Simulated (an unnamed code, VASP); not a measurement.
# Cross-check of Te2W between VASP and the unnamed code

Aim: how closely do two programs agree when they are given the same cell, functional and k mesh? The cell is taken from a series of runs on this material, whose earlier steps may have relaxed, scaled, displaced or heated it; both programs get it as it stands.

Calculated with the unnamed code; plane waves, with VASP 6.6.1 beside it; PBEsol.

### 1. The starting structure

The cell holds 3 atoms: 1 W and 2 Te. Its edges and angles: a = 3.495 Å, b = 3.548 Å, c = 31.000 Å, α = 90.0°, β = 90.0°, γ = 119.5°. Vacuum lies along c.

### 2. VASP: zone-centre phonons, PBEsol, pair 1

Second derivatives magnify differences that forces hide, and they need a tight electronic threshold.

Lines of VASP's logs that name or quote its potential files are left out.

INCAR

```
SYSTEM = Te2W
PREC = Accurate
ENCUT = 600
EDIFF = 1E-08
NELM = 120
ISMEAR = 0
SIGMA = 0.01
LREAL = .FALSE.
ALGO = Normal
GGA = PS
NBANDS = 15
LASPH = .TRUE.
LORBIT = 11
LWAVE = .FALSE.
LCHARG = .FALSE.
ISIF = 2
IBRION = 8
GGA_COMPAT = .FALSE.
EFERMI = MIDGAP
NELMDL = -8
KPAR = 2
```

POSCAR

```
Te2W
1.0
    3.4952615932      0.0000000000      0.0000000000
   -1.7476307966      3.0875250392      0.0000000000
    0.0000000000      0.0000000000     31.0000000000
W Te
1 2
Direct
    0.3343871047      0.6687742094      0.3225806452
    0.6661397810      0.3322795620      0.3805345199
    0.6661397810      0.3322795620      0.2646267705
```

KPOINTS

```
Automatic mesh
0
Gamma
9 9 1
0 0 0
```

PAW data sets: W and Te (PBE family, release 64).

Launch:

```bash
mpirun -np 2 vasp_std
```

Numbers of over 12 decimals in the logs are rounded to 6 here.

What it wrote:

```text
[banner, memory and clock lines left out]
running    2 mpi-ranks, on    1 nodes
 distrk:  each k-point on    1 cores,    2 groups
 distr:  one band on    1 cores,    1 groups

 POSCAR found type information on POSCAR W Te
 POSCAR found :  2 types and       3 ions
|                                                                             |
|               ----> ADVICE to this user running VASP <----                  |
|                                                                             |
|     You enforced a specific xc type in the INCAR file but a different       |
|     [... a line on the potential file left out ...]
|     I HOPE YOU KNOW WHAT YOU ARE DOING!                                     |
|                                                                             |

 LDA part: xc-table for (Slater+PW92), standard interpolation
 POSCAR, INCAR and KPOINTS ok, starting setup
 FFT: planning ... GRIDC
 FFT: planning ... GRID_SOFT
 FFT: planning ... GRID
 WAVECAR not read
 entering main loop
       N       E                     dE             d eps       ncg     rms          rms(c)
DAV:   1     0.120759228814E+03    0.12076E+03   -0.56017E+03   750   0.913E+02
DAV:   2    -0.723586039234E+01   -0.12800E+03   -0.11913E+03  1269   0.141E+02
DAV:   3    -0.214348506809E+02   -0.14199E+02   -0.14014E+02  1058   0.578E+01
DAV:   4    -0.218538035404E+02   -0.41895E+00   -0.41651E+00   981   0.129E+01
DAV:   5    -0.218663700089E+02   -0.12566E-01   -0.12564E-01  1188   0.214E+00
DAV:   6    -0.218665170088E+02   -0.14700E-03   -0.14700E-03  1048   0.193E-01
DAV:   7    -0.218665220812E+02   -0.50724E-05   -0.50724E-05  1214   0.314E-02
DAV:   8    -0.218665221458E+02   -0.64555E-07   -0.64438E-07  1103   0.309E-03    0.199E+01
DAV:   9    -0.213021729452E+02    0.56435E+00   -0.16577E+00  1099   0.780E+00    0.913E+00
DAV:  10    -0.211984256914E+02    0.10375E+00   -0.11791E+00   911   0.714E+00    0.416E+00
DAV:  11    -0.210835842839E+02    0.11484E+00   -0.20975E-01   926   0.354E+00    0.910E-01
DAV:  12    -0.210816076768E+02    0.19766E-02   -0.59055E-02   974   0.141E+00    0.376E-01
DAV:  13    -0.210802192912E+02    0.13884E-02   -0.40942E-03   967   0.450E-01    0.217E-01
DAV:  14    -0.210799751767E+02    0.24411E-03   -0.87961E-04   981   0.170E-01    0.131E-01
[...]
DAV:  25    -0.210806766519E+02   -0.15021E-05   -0.39018E-08   819   0.674E-04    0.877E-04
DAV:  26    -0.210806775758E+02   -0.92395E-06   -0.10010E-08   777   0.299E-04    0.289E-04
DAV:  27    -0.210806777528E+02   -0.17695E-06    0.43372E-10   781   0.124E-04    0.166E-04
DAV:  28    -0.210806779702E+02   -0.21745E-06   -0.32425E-09   627   0.348E-04    0.221E-04
DAV:  29    -0.210806779920E+02   -0.21795E-07    0.52574E-10   711   0.207E-04    0.229E-04
DAV:  30    -0.210806780049E+02   -0.12869E-07    0.93794E-10   683   0.456E-05    0.148E-04
DAV:  31    -0.210806780166E+02   -0.11759E-07    0.96699E-10   550   0.468E-05    0.763E-05
DAV:  32    -0.210806780219E+02   -0.52401E-08    0.98356E-10   620   0.279E-05
   1 F= -.21080678E+02 E0= -.21080678E+02  d E =0.000000E+00
 Linear response reoptimize wavefunctions to high precision
DAV:   1    -0.210806780243E+02   -0.24008E-08    0.10085E-09   627   0.167E-05
DAV:   2    -0.210806780243E+02   -0.50932E-10    0.10266E-09   690   0.842E-06
DAV:   3    -0.210806780243E+02    0.59117E-10    0.10299E-09   669   0.336E-06
 Linear response DOF=           6
 Linear response progress:
  Degree of freedom:   1/  6
       N       E                     dE             d eps       ncg     rms          rms(c)
RMM:   1    -0.118491691476E+00   -0.11849E+00   -0.96334E-02  2099   0.171E+00
RMM:   2    -0.115859836205E+00    0.26319E-02   -0.25282E-03  1874   0.273E-01    0.129E-01
RMM:   3    -0.115498079476E+00    0.36176E-03   -0.21004E-04  1908   0.778E-02    0.760E-02
RMM:   4    -0.115411428136E+00    0.86651E-04   -0.24682E-04  1876   0.901E-02    0.104E-02
RMM:   5    -0.115441725636E+00   -0.30297E-04   -0.37701E-06  2087   0.124E-02    0.337E-03
RMM:   6    -0.115447871279E+00   -0.61456E-05   -0.36842E-07  2087   0.332E-03    0.986E-04
RMM:   7    -0.115445514643E+00    0.23566E-05   -0.30990E-08  2160   0.904E-04    0.623E-04
RMM:   8    -0.115442903364E+00    0.26113E-05   -0.55564E-09  2086   0.546E-04    0.108E-04
RMM:   9    -0.115442712943E+00    0.19042E-06    0.77211E-10  2238   0.109E-04    0.479E-05
RMM:  10    -0.115442782554E+00   -0.69611E-07   -0.94713E-09  2100   0.433E-05    0.117E-05
RMM:  11    -0.115442830715E+00   -0.48161E-07   -0.10891E-08  2232   0.184E-05    0.299E-06
RMM:  12    -0.115442836306E+00   -0.55910E-08   -0.49551E-09  2080   0.746E-06    0.873E-07
 first order change of Fermi-energy   0.44779E-03
 force on displaced ion       1 direction 1 : -15.360  -0.010   0.000
 Linear response progress:
  Degree of freedom:   2/  6
       N       E                     dE             d eps       ncg     rms          rms(c)
RMM:   1    -0.118179603708E+00   -0.11818E+00   -0.95889E-02  1287   0.170E+00
RMM:   2    -0.115497534062E+00    0.26821E-02   -0.25082E-03  1150   0.272E-01    0.128E-01
RMM:   3    -0.115168704510E+00    0.32883E-03   -0.19045E-04  1158   0.745E-02    0.756E-02
RMM:   4    -0.115101566672E+00    0.67138E-04   -0.22520E-04  1148   0.864E-02    0.986E-03
[...]
RMM:  12    -0.115129211208E+00   -0.27455E-09   -0.36362E-11  1222   0.879E-06    0.212E-06
 first order change of Fermi-energy   0.15776E-01
 force on displaced ion       1 direction 2 :   0.000 -15.064   0.000
 Linear response progress:
  Degree of freedom:   3/  6
       N       E                     dE             d eps       ncg     rms          rms(c)
RMM:   1    -0.158339236609E+00   -0.15834E+00   -0.13544E-01  1400   0.186E+00
RMM:   2    -0.147803994860E+00    0.10535E-01   -0.49235E-03  1162   0.406E-01    0.167E-01
RMM:   3    -0.147295005225E+00    0.50899E-03   -0.42796E-04  1264   0.112E-01    0.965E-02
RMM:   4    -0.147281263669E+00    0.13742E-04   -0.20599E-04  1214   0.816E-02    0.319E-02
RMM:   5    -0.147374166677E+00   -0.92903E-04   -0.24761E-05  1253   0.291E-02    0.981E-03
RMM:   6    -0.147414925930E+00   -0.40759E-04   -0.17258E-06  1299   0.705E-03    0.297E-03
RMM:   7    -0.147412397191E+00    0.25287E-05   -0.37531E-07  1266   0.339E-03    0.107E-03
RMM:   8    -0.147408885341E+00    0.35118E-05   -0.84230E-08  1291   0.126E-03    0.287E-04
RMM:   9    -0.147409139720E+00   -0.25438E-06   -0.13551E-08  1340   0.351E-04    0.227E-04
RMM:  10    -0.147409749498E+00   -0.60978E-06   -0.43438E-08  1318   0.514E-04    0.108E-04
RMM:  11    -0.147409854381E+00   -0.10488E-06    0.10400E-08  1334   0.812E-05    0.643E-05
RMM:  12    -0.147409902898E+00   -0.48518E-07    0.50158E-08  1379   0.235E-04    0.567E-05
RMM:  13    -0.147409914188E+00   -0.11290E-07   -0.57391E-08  1386   0.760E-05    0.215E-05
RMM:  14    -0.147409911020E+00    0.31682E-08    0.47017E-09  1426   0.927E-05    0.138E-05
 first order change of Fermi-energy  -0.41588E-05
 force on displaced ion       1 direction 3 :   0.000  -0.000 -23.623
 Linear response progress:
  Degree of freedom:   4/  6
       N       E                     dE             d eps       ncg     rms          rms(c)
RMM:   1    -0.378321445458E-01   -0.37832E-01    0.22922E-02  2934   0.104E+00
RMM:   2    -0.373234533685E-01    0.50869E-03   -0.15471E-03  2039   0.270E-01    0.740E-02
RMM:   3    -0.373274881700E-01   -0.40348E-05   -0.84952E-05  2002   0.569E-02    0.444E-02
RMM:   4    -0.373274028868E-01    0.85283E-07   -0.14438E-05  2099   0.231E-02    0.135E-02
RMM:   5    -0.373249515299E-01    0.24514E-05   -0.14660E-06  2201   0.718E-03    0.291E-03
RMM:   6    -0.373125450380E-01    0.12406E-04   -0.28136E-07  2117   0.308E-03    0.635E-04
RMM:   7    -0.373121568936E-01    0.38814E-06   -0.16619E-08  2246   0.543E-04    0.583E-04
RMM:   8    -0.373121178760E-01    0.39018E-07   -0.15984E-08  2189   0.240E-04    0.674E-05
RMM:   9    -0.373120094512E-01    0.10842E-06   -0.27921E-09  2272   0.720E-05    0.236E-05
RMM:  10    -0.373119614284E-01    0.48023E-07    0.15070E-09  2236   0.237E-05    0.150E-05
RMM:  11    -0.373119096695E-01    0.51759E-07   -0.20106E-09  2157   0.140E-05    0.319E-06
RMM:  12    -0.373119033571E-01    0.63124E-08   -0.83900E-09  2283   0.455E-06    0.965E-07
 first order change of Fermi-energy  -0.14894E-03
 force on displaced ion       2 direction 1 :  -7.315  -0.004   0.000
 Linear response progress:
  Degree of freedom:   5/  6
       N       E                     dE             d eps       ncg     rms          rms(c)
RMM:   1    -0.383987014865E-01   -0.38399E-01    0.24678E-02  1767   0.105E+00
RMM:   2    -0.378838335821E-01    0.51487E-03   -0.15850E-03  1242   0.271E-01    0.751E-02
RMM:   3    -0.378891646389E-01   -0.53311E-05   -0.86813E-05  1214   0.580E-02    0.453E-02
RMM:   4    -0.378920058584E-01   -0.28412E-05   -0.14457E-05  1281   0.239E-02    0.135E-02
RMM:   5    -0.378903462777E-01    0.16596E-05   -0.17016E-06  1336   0.774E-03    0.342E-03
RMM:   6    -0.378832176597E-01    0.71286E-05   -0.24749E-07  1299   0.332E-03    0.184E-03
RMM:   7    -0.378770731491E-01    0.61445E-05   -0.16475E-07  1295   0.154E-03    0.540E-04
RMM:   8    -0.378769075930E-01    0.16556E-06   -0.13204E-08  1380   0.313E-04    0.361E-04
RMM:   9    -0.378768697553E-01    0.37838E-07    0.26829E-09  1326   0.144E-04    0.641E-05
RMM:  10    -0.378767869619E-01    0.82793E-07    0.83017E-09  1395   0.355E-05    0.209E-05
RMM:  11    -0.378767321233E-01    0.54839E-07   -0.35025E-09  1311   0.153E-05    0.475E-06
RMM:  12    -0.378767262658E-01    0.58575E-08   -0.10131E-08  1366   0.584E-06    0.192E-06
 first order change of Fermi-energy  -0.76127E-02
 force on displaced ion       2 direction 2 :  -0.000  -7.208   0.205
 Linear response progress:
  Degree of freedom:   6/  6
       N       E                     dE             d eps       ncg     rms          rms(c)
RMM:   1    -0.869190841332E-01   -0.86919E-01    0.55489E-02  1732   0.116E+00
RMM:   2    -0.858619847908E-01    0.10571E-02   -0.27296E-03  1215   0.328E-01    0.205E-01
RMM:   3    -0.856755189718E-01    0.18647E-03   -0.60869E-04  1252   0.139E-01    0.181E-01
RMM:   4    -0.856367126851E-01    0.38806E-04   -0.17730E-04  1241   0.596E-02    0.934E-02
RMM:   5    -0.856322719728E-01    0.44407E-05   -0.66602E-05  1235   0.488E-02    0.178E-02
RMM:   6    -0.856369540615E-01   -0.46821E-05   -0.39444E-06  1321   0.116E-02    0.876E-03
RMM:   7    -0.856415606354E-01   -0.46066E-05   -0.18968E-06  1254   0.722E-03    0.385E-03
RMM:   8    -0.856436820323E-01   -0.21214E-05   -0.74762E-08  1295   0.175E-03    0.177E-03
RMM:   9    -0.856461377508E-01   -0.24557E-05   -0.33248E-08  1292   0.121E-03    0.676E-04
RMM:  10    -0.856499243613E-01   -0.37866E-05   -0.23770E-08  1302   0.680E-04    0.218E-04
RMM:  11    -0.856518771250E-01   -0.19528E-05   -0.21040E-07  1356   0.379E-04    0.121E-04
RMM:  12    -0.856546134705E-01   -0.27363E-05   -0.42431E-07  1395   0.532E-04    0.159E-04
RMM:  13    -0.856547315365E-01   -0.11807E-06    0.64714E-08  1456   0.259E-04    0.498E-05
RMM:  14    -0.856551236072E-01   -0.39207E-06    0.32128E-07  1416   0.158E-04    0.391E-05
RMM:  15    -0.856550931418E-01    0.30465E-07   -0.87032E-08  1465   0.152E-04    0.401E-05
RMM:  16    -0.856551382925E-01   -0.45151E-07    0.10365E-07  1428   0.431E-05    0.233E-05
RMM:  17    -0.856551830901E-01   -0.44798E-07    0.80302E-08  1450   0.426E-05    0.630E-06
RMM:  18    -0.856551997440E-01   -0.16654E-07    0.26587E-08  1423   0.207E-05    0.956E-06
RMM:  19    -0.856552001094E-01   -0.36541E-09    0.18826E-08  1280   0.818E-06    0.359E-06
 first order change of Fermi-energy   0.13742E+01
 force on displaced ion       2 direction 3 :  -0.000   0.209 -13.492
 Linear response finished
```

From OUTCAR (step 2):

```text
ion  position               nearest neighbor table
   1  0.334  0.669  0.323-   3 2.71   3 2.71   2 2.71   2 2.71   3 2.72   2 2.72
   2  0.666  0.332  0.381-   1 2.71   1 2.71   1 2.72   3 3.59
   3  0.666  0.332  0.265-   1 2.71   1 2.71   1 2.72   2 3.59

  LATTYP: Found a base centered orthorhombic cell.
 ALAT       =     3.4952615932
 B/A-ratio  =     1.7666918237
 C/A-ratio  =     8.8691501833

 Subroutine GETGRP returns: Found  4 space group operations
 (whereof  2 operations were pure point group operations)

The static configuration has the point symmetry C_1h.
 The point group associated with its full space group is C_2v.

 Found     25 irreducible k-points:

   k-points           NKPTS =     25   k-points in BZ     NKDIM =     25   number of bands    NBANDS=     15

   dimension x,y,z NGX =    28 NGY =   28 NGZ =  250
   dimension x,y,z NGXF=    56 NGYF=   56 NGZF=  500

   ENCUT  =  600.0 eV  44.10 Ry    6.64 a.u.   6.98  7.09 61.91*2*pi/ulx,y,z

   NELECT =      18.0000    total number of electrons

 k-points in reciprocal lattice and weights: Automatic mesh
   0.00000000  0.00000000  0.00000000       0.012
   0.11111111 -0.00000000  0.00000000       0.049
   0.22222222 -0.00000000  0.00000000       0.049
   0.33333333  0.00000000  0.00000000       0.049
   0.44444444 -0.00000000  0.00000000       0.049
   0.00000000  0.11111111  0.00000000       0.025
   0.11111111  0.11111111  0.00000000       0.049
   0.22222222  0.11111111  0.00000000       0.049
   0.33333333  0.11111111  0.00000000       0.049
[...]
0.00000000  0.44444444  0.00000000       0.025
   0.11111111  0.44444444  0.00000000       0.025

 average (electrostatic) potential at core
       1 -47.3808       2 -96.0804       3 -96.0804

  Total       -0.3441808     -1.3780086     -0.1614540      0.0000000      0.0000000      0.0000000
  in kB       -1.6483346     -6.5994940     -0.7732281      0.0000000      0.0000000      0.0000000
  external PRESSURE =      -3.0070189 kB  Pullay stress =       0.0000000 kB

  energy-cutoff  :      600.00
  volume of cell :      334.54
      direct lattice vectors                 reciprocal lattice vectors
     3.495261593  0.000000000  0.000000000     0.286101619  0.161942007  0.000000000
    -1.747630797  3.087525039  0.000000000     0.000000000  0.323884013  0.000000000
     0.000000000  0.000000000 31.000000000     0.000000000  0.000000000  0.032258065

 POSITION                                       TOTAL-FORCE (eV/Angst)
 -----------------------------------------------------------------------------------
      0.00000      2.06486     10.00000         0.000000     -0.001560      0.000000
      1.74763      1.02592     11.79657        -0.000000      0.000780     -0.043359
      1.74763      1.02592      8.20343        -0.000000      0.000780      0.043359
 -----------------------------------------------------------------------------------
    total drift:                                0.000000     -0.000136     -0.000000

 Eigenvectors and eigenvalues of the dynamical matrix
 ----------------------------------------------------

   1 f  =    7.351158 THz    46.188687 2PiTHz  245.208230 cm-1    30.401932 meV
             X         Y         Z           dx          dy          dz
      0.000000  2.064857 10.000000     0.000000    0.000000   -0.762281
      1.747631  1.025921 11.796570    -0.000000   -0.011910    0.457517
      1.747631  1.025921  8.203430    -0.000000    0.011910    0.457517

   2 f  =    5.926754 THz    37.238891 2PiTHz  197.695219 cm-1    24.511072 meV
             X         Y         Z           dx          dy          dz
      0.000000  2.064857 10.000000     0.762419    0.000000    0.000000
      1.747631  1.025921 11.796570    -0.457557   -0.000000    0.000000
      1.747631  1.025921  8.203430    -0.457557   -0.000000   -0.000000

   3 f  =    5.874010 THz    36.907496 2PiTHz  195.935896 cm-1    24.292944 meV
             X         Y         Z           dx          dy          dz
      0.000000  2.064857 10.000000    -0.000000    0.758695   -0.000000
      1.747631  1.025921 11.796570     0.000000   -0.455296    0.069978
      1.747631  1.025921  8.203430     0.000000   -0.455296   -0.069978

   4 f  =    5.385719 THz    33.839472 2PiTHz  179.648258 cm-1    22.273535 meV
             X         Y         Z           dx          dy          dz
      0.000000  2.064857 10.000000    -0.000000   -0.075365   -0.000000
      1.747631  1.025921 11.796570     0.000000    0.045354    0.703636
      1.747631  1.025921  8.203430    -0.000000    0.045354   -0.703636

   5 f  =    3.648963 THz    22.927113 2PiTHz  121.716315 cm-1    15.090893 meV
             X         Y         Z           dx          dy          dz
      0.000000  2.064857 10.000000    -0.000000    0.000000   -0.000000
      1.747631  1.025921 11.796570    -0.707107   -0.000000    0.000000
      1.747631  1.025921  8.203430     0.707107    0.000000   -0.000000

   6 f  =    3.630107 THz    22.808635 2PiTHz  121.087338 cm-1    15.012910 meV
             X         Y         Z           dx          dy          dz
      0.000000  2.064857 10.000000     0.000000    0.000000   -0.012787
      1.747631  1.025921 11.796570    -0.000000    0.707006    0.007752
      1.747631  1.025921  8.203430     0.000000   -0.707006    0.007752

   7 f/i=    0.000171 THz     0.001073 2PiTHz    0.005695 cm-1     0.000706 meV
             X         Y         Z           dx          dy          dz
      0.000000  2.064857 10.000000     0.647083    0.000000   -0.000000
      1.747631  1.025921 11.796570     0.539112    0.000000   -0.000000
      1.747631  1.025921  8.203430     0.539112    0.000000   -0.000000

   8 f/i=    0.000331 THz     0.002078 2PiTHz    0.011034 cm-1     0.001368 meV
             X         Y         Z           dx          dy          dz
      0.000000  2.064857 10.000000     0.000000   -0.000000    0.647120
      1.747631  1.025921 11.796570     0.000000   -0.000059    0.539090
      1.747631  1.025921  8.203430     0.000000    0.000059    0.539090

   9 f/i=    0.000779 THz     0.004897 2PiTHz    0.025998 cm-1     0.003223 meV
             X         Y         Z           dx          dy          dz
      0.000000  2.064857 10.000000    -0.000000    0.647072    0.000000
      1.747631  1.025921 11.796570    -0.000000    0.539118   -0.000096
      1.747631  1.025921  8.203430    -0.000000    0.539118    0.000096

 ELASTIC MODULI CONTR FROM IONIC RELAXATION (kBar)
 Direction    XX          YY          ZZ          XY          YZ          ZX
 --------------------------------------------------------------------------------
 XX         -84.4512    -58.4342   -181.5192     -0.0000     -0.0000     -0.0000
 YY         -58.4342    -88.0996   -187.5068     -0.0000     -0.0000      0.0000
 ZZ        -181.5192   -187.5068   -470.5615     -0.0000     -0.0000      0.0000
 XY          -0.0000     -0.0000     -0.0000    -11.6625      0.0000     -0.0000
 YZ          -0.0000     -0.0000     -0.0000      0.0000   -216.5965      0.0000
 ZX          -0.0000      0.0000      0.0000     -0.0000      0.0000   -182.2766
 --------------------------------------------------------------------------------
```

(Part 1 of 3 ends here.)

[Lines on the potential files, build, host, timing and source positions are cut from VASP's logs without a mark.]

[Logs are printed without paths, hosts, clocks, repeated set-up lines and the standing remarks that a program may print on its own settings, such as how far it seeks lower states.]

[Hosts, paths, dates, database ids (printed as entryN), source tags and the programs' standing remarks are cut or masked in the printed files.]

[VASP runs that did not converge can be left out without a line of their own.]
